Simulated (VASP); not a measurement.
# HfTaN3 (C222_1) in VASP: band structure with PBE

Aim: the band structure of HfTaN3 with PBE.

Program: VASP 6.6.1. These are calculated values, not measurements. Logs are shortened: lines on timing, memory, paths and dates and some standing lists are left out, and cuts for length are marked.

## Step 1: The structure

It takes space group C222_1 (No. 20, orthorhombic). The conventional cell has a = 3.059 Å, b = 9.907 Å, c = 7.397 Å, α = 90.00°, β = 90.00°, γ = 90.00°. Hf (site symmetry 2) is surrounded by 6 N at 2.13 to 2.35 Å. Around Ta (site symmetry 2) lie 6 N at 1.99 to 2.27 Å. N (site symmetry 2) is surrounded by 2 Ta at 2.07 Å and 2 Hf at 2.13 Å. Around N (site symmetry 1) lie 2 Ta at 1.99 to 2.27 Å.

The cell was built by a generator and needn't be a form met in nature.

## Step 2: Band structure, PBE

Input file INCAR:

```
SYSTEM = HfTaN3
PREC     = Accurate       ! precision mode
ENCUT    = 520            ! plane-wave cutoff, eV
EDIFF    = 1E-7           ! SCF threshold, eV
ISMEAR   = 0              ! smearing method
SIGMA    = 0.1            ! smearing width, eV
LREAL    = .False.        ! projectors in reciprocal space
LASPH    = .True.         ! aspherical terms in the spheres
NELM     = 60             ! most SCF steps
ALGO     = Normal         ! electronic algorithm
ISIF     = 2              ! what is computed and relaxed
LWAVE    = .False.        ! write WAVECAR
LCHARG   = .False.        ! write CHGCAR
LMAXMIX  = 4              ! l up to which the mixer works
GGA      = PE             ! functional
KPAR     = 4
```

Input file KPOINTS:

```
regular mesh
0
Gamma
  10 10 4
  0 0 0
```

Input file POSCAR:

```
HfTaN3
1.0
    1.5293600000     -4.9536400000      0.0000000000
    1.5293600000      4.9536400000      0.0000000000
    0.0000000000      0.0000000000      7.3970900000
Hf Ta N
2 2 6
Direct
    0.7583600000      0.2416400000      0.7500000000
    0.2416400000      0.7583600000      0.2500000000
    0.4327760000      0.4327760000      0.5000000000
    0.5672240000      0.5672240000      0.0000000000
    0.4080860000      0.5919140000      0.7500000000
    0.5919140000      0.4080860000      0.2500000000
    0.1364190000      0.8579050000      0.5713870000
    0.1420950000      0.8635810000      0.9286130000
    0.8635810000      0.1420950000      0.0713870000
    0.8579050000      0.1364190000      0.4286130000
```

Input file KPOINTS_OPT:

```
path GXSRAZGYX1A1TY,ZT
15
line-mode
reciprocal
 0.0000000000  0.0000000000  0.0000000000  G
 0.2738292613  0.2738292613  0.0000000000  X

 0.2738292613  0.2738292613  0.0000000000  X
 0.0000000000  0.5000000000  0.0000000000  S

 0.0000000000  0.5000000000  0.0000000000  S
 0.0000000000  0.5000000000  0.5000000000  R

 0.0000000000  0.5000000000  0.5000000000  R
 0.2738292613  0.2738292613  0.5000000000  A

 0.2738292613  0.2738292613  0.5000000000  A
 0.0000000000  0.0000000000  0.5000000000  Z

 0.0000000000  0.0000000000  0.5000000000  Z
 0.0000000000  0.0000000000  0.0000000000  G

 0.0000000000  0.0000000000  0.0000000000  G
-0.5000000000  0.5000000000  0.0000000000  Y

-0.5000000000  0.5000000000  0.0000000000  Y
-0.2738292613  0.7261707387  0.0000000000  X1

-0.2738292613  0.7261707387  0.0000000000  X1
-0.2738292613  0.7261707387  0.5000000000  A1

-0.2738292613  0.7261707387  0.5000000000  A1
-0.5000000000  0.5000000000  0.5000000000  T

-0.5000000000  0.5000000000  0.5000000000  T
-0.5000000000  0.5000000000  0.0000000000  Y

 0.0000000000  0.0000000000  0.5000000000  Z
-0.5000000000  0.5000000000  0.5000000000  T
```

Potentials or basis: VASP PAW PBE potentials, release 64 (Hf_pv, Ta_pv, N).

Command:

```console
> cat potpaw_PBE.64/Hf_pv/POTCAR potpaw_PBE.64/Ta_pv/POTCAR potpaw_PBE.64/N/POTCAR > POTCAR
> mpirun -np 4 vasp_std > vasp.out
```

OUTCAR:

```text
SYSTEM = HfTaN3
   PREC = Accurate
   ENCUT = 520
   EDIFF = 1E-7
   ISMEAR = 0
   LREAL = .False.
   LASPH = .True.
   NELM = 60
   ISIF = 2
   GGA = PE

 ion  position               nearest neighbor table
   1  0.758  0.242  0.750-   5 2.13   5 2.13   7 2.33   8 2.33   7 2.35   8 2.35  10 2.58   9 2.58
                             4 3.16   3 3.16   4 3.30   3 3.30   4 3.49   3 3.49
   2  0.242  0.758  0.250-   6 2.13   6 2.13   9 2.33  10 2.33  10 2.35   9 2.35   8 2.58   7 2.58
                             4 3.16   3 3.16   4 3.30   3 3.30   4 3.49   3 3.49
   3  0.433  0.433  0.500-   7 1.99  10 1.99   5 2.07   6 2.07   7 2.27  10 2.27   1 3.16   2 3.16
                             1 3.30   2 3.30   1 3.49   2 3.49
   4  0.567  0.567  0.000-   8 1.99   9 1.99   5 2.07   6 2.07   8 2.27   9 2.27   1 3.16   2 3.16
                             1 3.30   2 3.30   1 3.49   2 3.49
   5  0.408  0.592  0.750-   3 2.07   4 2.07   1 2.13   1 2.13
   6  0.592  0.408  0.250-   3 2.07   4 2.07   2 2.13   2 2.13
   7  0.136  0.858  0.571-   3 1.99   3 2.27   1 2.33   1 2.35   2 2.58
   8  0.142  0.864  0.929-   4 1.99   4 2.27   1 2.33   1 2.35   2 2.58
   9  0.864  0.142  0.071-   4 1.99   4 2.27   2 2.33   2 2.35   1 2.58
  10  0.858  0.136  0.429-   3 1.99   3 2.27   2 2.33   2 2.35   1 2.58

  LATTYP: Found a base centered orthorhombic cell.
 ALAT       =     3.0587200000
 B/A-ratio  =     3.2390280902
 C/A-ratio  =     2.4183612753

  Lattice vectors:

 A1 = (   1.5293600000,  -4.9536400000,   0.0000000000)
 A2 = (   1.5293600000,   4.9536400000,   0.0000000000)
 A3 = (   0.0000000000,   0.0000000000,   7.3970900000)

Analysis of symmetry for initial positions (statically):
=====================================================================
 Subroutine PRICEL returns:
 Original cell was already a primitive cell.

 Routine SETGRP: Setting up the symmetry group for a
 base centered orthorhombic supercell.

 Subroutine GETGRP returns: Found  4 space group operations
 (whereof  2 operations were pure point group operations)
 out of a pool of  8 trial point group operations.

The static configuration has the point symmetry C_2 .
 The point group associated with its full space group is D_2 .

Analysis of symmetry for dynamics (positions and initial velocities):
=====================================================================
 Subroutine PRICEL returns:
 Original cell was already a primitive cell.

 Routine SETGRP: Setting up the symmetry group for a
 base centered orthorhombic supercell.

 Subroutine GETGRP returns: Found  4 space group operations
[... 125 lines left out ...]
   NFREE  =      0    steps in history (QN), initial steepest desc. (CG)
   ISIF   =      2    stress and relaxation
   ISYM   =      2    0-nonsym 1-usesym 2-fastsym
   POTIM  = 0.5000    time-step for ionic-motion
   TEBEG  =    0.0;   TEEND  =   0.0 temperature during run
   PSTRESS=    0.0 pullay stress
   NELECT =      72.0000    total number of electrons
   NUPDOWN=      -1.0000    fix difference up-down
   EMIN   =  10.00;   EMAX   =-10.00  energy-range for DOS
   EFERMI =   0.00;   METHOD = LEGACY
   ISMEAR =     0;   SIGMA  =   0.10  broadening in eV -4-tet -1-fermi 0-gaus
   EFERMI_NEDOS =   21; number of points for ismear=-14 and -15
   IALGO  =     38    algorithm
   IMIX   =      4    mixing-type and parameters
     AMIX     =   0.40;   BMIX     =  1.00
     AMIX_MAG =   1.60;   BMIX_MAG =  1.00
  volume/ion in A,a.u.               =      11.21        75.63
  Fermi-wavevector in a.u.,A,eV,Ry     =   1.412572  2.669374 27.148522  1.995360
  Thomas-Fermi vector in A             =   2.534307
   LORBIT       =      0    0 simple, 1 ext, 2 COOP (PROOUT), +10 PAW based schemes
   GGA     = PE    functional components
   LHFCALC =     F    Hartree Fock is set to
   AEXX    =    0.0000 exact exchange contribution
   IVDW    =     0    specifies the selected vdW correction
   LEPSILON=     F    determine dielectric tensor
   LRPA    =     F    only Hartree local field effects (RPA)
 non-spin polarized calculation
 Gauss-broadening in eV      SIGMA  =   0.10
  energy-cutoff  :      520.00
  volume of cell :      112.08
 maximum number of plane-waves:      3042
   NGX = 19   NGY = 19   NGZ = 27

 number of electron      71.9999989 magnetization

 Free energy of the ion-electron system (eV)
  ---------------------------------------------------
  ext. energy  EPLUGINS =         0.00000000
  ---------------------------------------------------
  free energy    TOTEN  =      -106.66298773 eV

  energy without entropy =     -106.66211964  energy(sigma->0) =     -106.66255369

 E-fermi :   5.9235     XC(G=0): -12.3776

 val. band max:        5.8620585362   @ k =  -0.2000   0.2000   0.0000
 cond. band min:       5.9754150416   @ k =  -0.1000   0.1000   0.0000
 fundamental gap:      0.1133565054
 Fermi energy:         5.9235435251

 k-point     1 :       0.0000    0.0000    0.0000
  band No.  band energies     occupation
      1     -28.9681      2.00000
      2     -28.9503      2.00000
      3     -28.9080      2.00000
      4     -28.8109      2.00000
      5     -28.6598      2.00000
      6     -28.6567      2.00000
[... 1093 lines left out ...]
     42       9.6101      0.00000
     43       9.9490      0.00000

 [... further k-points ...]
[... 5 lines left out ...]
  --------------------------------------------------------------------------------------
  -------------------------------------------------------------------------------------
  Total        0.0069886      0.0102325      0.0010287      0.0000000      0.0000000      0.0000000
  in kB        0.0999027      0.1462745      0.0147052      0.0000000      0.0000000      0.0000000
  external PRESSURE =       0.0869608 kB  Pullay stress =       0.0000000 kB

 VOLUME and BASIS-vectors are now :
 -----------------------------------------------------------------------------
  energy-cutoff  :      520.00
  volume of cell :      112.08
      direct lattice vectors                 reciprocal lattice vectors
     1.529360000 -4.953640000  0.000000000     0.326934142 -0.100935877  0.000000000
     1.529360000  4.953640000  0.000000000     0.326934142  0.100935877  0.000000000
     0.000000000  0.000000000  7.397090000     0.000000000  0.000000000  0.135188297

 POSITION                                       TOTAL-FORCE (eV/Angst)
 -----------------------------------------------------------------------------------
      1.52936     -2.55964      5.54782        -0.000000      0.002365      0.000000
      1.52936      2.55964      1.84927        -0.000000     -0.002365     -0.000000
      1.32374      0.00000      3.69855        -0.002899     -0.000000      0.000000
      1.73498      0.00000      0.00000         0.002899     -0.000000      0.000000
      1.52936      0.91062      5.54782        -0.000000     -0.001189      0.000000
      1.52936     -0.91062      1.84927        -0.000000      0.001189      0.000000
      1.52068      3.57398      4.22660        -0.001211      0.000314      0.002030
      1.53804      3.57398      6.86903         0.001211      0.000314     -0.002030
      1.53804     -3.57398      0.52806         0.001211     -0.000314      0.002030
      1.52068     -3.57398      3.17049        -0.001211     -0.000314     -0.002030
 -----------------------------------------------------------------------------------
    total drift:                                0.000000     -0.000000     -0.000000

  FREE ENERGIE OF THE ION-ELECTRON SYSTEM (eV)
  ---------------------------------------------------
  free  energy   TOTEN  =      -106.6629877282 eV

  energy  without entropy=     -106.6621196436  energy(sigma->0) =     -106.66255369
```

OSZICAR:

```text
N       E                     dE             d eps       ncg     rms          rms(c)
DAV:   1     0.553025030488E+03    0.55303E+03   -0.40275E+04  7998   0.170E+03
DAV:   2    -0.882727106230E+02   -0.64130E+03   -0.62715E+03  9935   0.459E+02
DAV:   3    -0.127174872935E+03   -0.38902E+02   -0.38692E+02  9500   0.104E+02
[... 30 lines left out ...]
DAV:   2    -0.513651123158E+05   -0.52040E+05     8615
DAV:   3    -0.552604972374E+05   -0.38954E+04     9610
DAV:   4    -0.553510997627E+05   -0.90603E+02     9172
DAV:   5    -0.553532571687E+05   -0.21574E+01     9706
DAV:   6    -0.553533138661E+05   -0.56697E-01     9420
DAV:   7    -0.553533154945E+05   -0.16283E-02     9805
DAV:   8    -0.553533155492E+05   -0.54735E-04     9148
DAV:   9    -0.553533155516E+05   -0.24536E-05     7107
DAV:  10    -0.553533155518E+05   -0.13009E-06     6532
DAV:  11    -0.553533155518E+05   -0.22839E-07     6035
```

Run time: 3.4 min. Hardware: 4 MPI ranks of Intel Xeon 6975P-C (Granite Rapids), shared host; peak memory 0.71 GiB.

What came out:

```yaml
Free_energy: -106.6630 eV
Pressure: 0.0 GPa
Band_gap_along_the_path: none (metal or under the smearing width)
```

Forces in eV/Å, atoms in the order of the input:
```
Hf   0.000  0.002  0.000
Hf   0.000 -0.002  0.000
Ta  -0.003  0.000  0.000
Ta   0.003  0.000  0.000
N    0.000 -0.001  0.000
N    0.000  0.001  0.000
N   -0.001  0.000  0.002
N    0.001  0.000 -0.002
N    0.001  0.000  0.002
N   -0.001  0.000 -0.002
```

Levels at the corners of the path, in eV from the Fermi level:
| point | band 34 | band 35 | band 36 | band 37 | band 38 | band 39 |
| --- | --- | --- | --- | --- | --- | --- |
| Γ | -0.66 | -0.41 | 0.09 | 0.77 | 2.07 | 2.52 |
| X | -1.60 | -1.56 | -1.04 | 1.71 | 2.01 | 3.00 |
| X | -1.60 | -1.56 | -1.04 | 1.71 | 2.01 | 3.00 |
| S | -1.48 | -1.35 | -1.12 | 1.78 | 1.93 | 3.06 |
| S | -1.48 | -1.35 | -1.12 | 1.78 | 1.93 | 3.06 |
| R | -1.65 | -1.30 | -1.30 | 2.21 | 2.21 | 3.01 |
| R | -1.65 | -1.30 | -1.30 | 2.21 | 2.21 | 3.01 |
| A | -1.69 | -1.25 | -1.25 | 2.21 | 2.21 | 3.11 |
| A | -1.69 | -1.25 | -1.25 | 2.21 | 2.21 | 3.11 |
| Z | -1.21 | -0.54 | -0.54 | 1.33 | 1.33 | 3.14 |
| Z | -1.21 | -0.54 | -0.54 | 1.33 | 1.33 | 3.14 |
| Γ | -0.66 | -0.41 | 0.09 | 0.77 | 2.07 | 2.52 |
| Γ | -0.66 | -0.41 | 0.09 | 0.77 | 2.07 | 2.52 |
| Y | -1.59 | -1.31 | -0.43 | -0.12 | 1.31 | 1.60 |
| Y | -1.59 | -1.31 | -0.43 | -0.12 | 1.31 | 1.60 |
| X1 | -1.60 | -1.56 | -1.04 | 1.71 | 2.01 | 3.00 |
| X1 | -1.60 | -1.56 | -1.04 | 1.71 | 2.01 | 3.00 |
| A1 | -1.69 | -1.25 | -1.25 | 2.21 | 2.21 | 3.11 |
| A1 | -1.69 | -1.25 | -1.25 | 2.21 | 2.21 | 3.11 |
| T | -2.03 | -1.17 | -1.17 | 0.68 | 0.68 | 2.88 |
| T | -2.03 | -1.17 | -1.17 | 0.68 | 0.68 | 2.88 |
| Y | -1.59 | -1.31 | -0.43 | -0.12 | 1.31 | 1.60 |
| Z | -1.21 | -0.54 | -0.54 | 1.33 | 1.33 | 3.14 |
| T | -2.03 | -1.17 | -1.17 | 0.68 | 0.68 | 2.88 |

Caveat: spin-orbit coupling is left out, which moves the levels of the heavy elements.
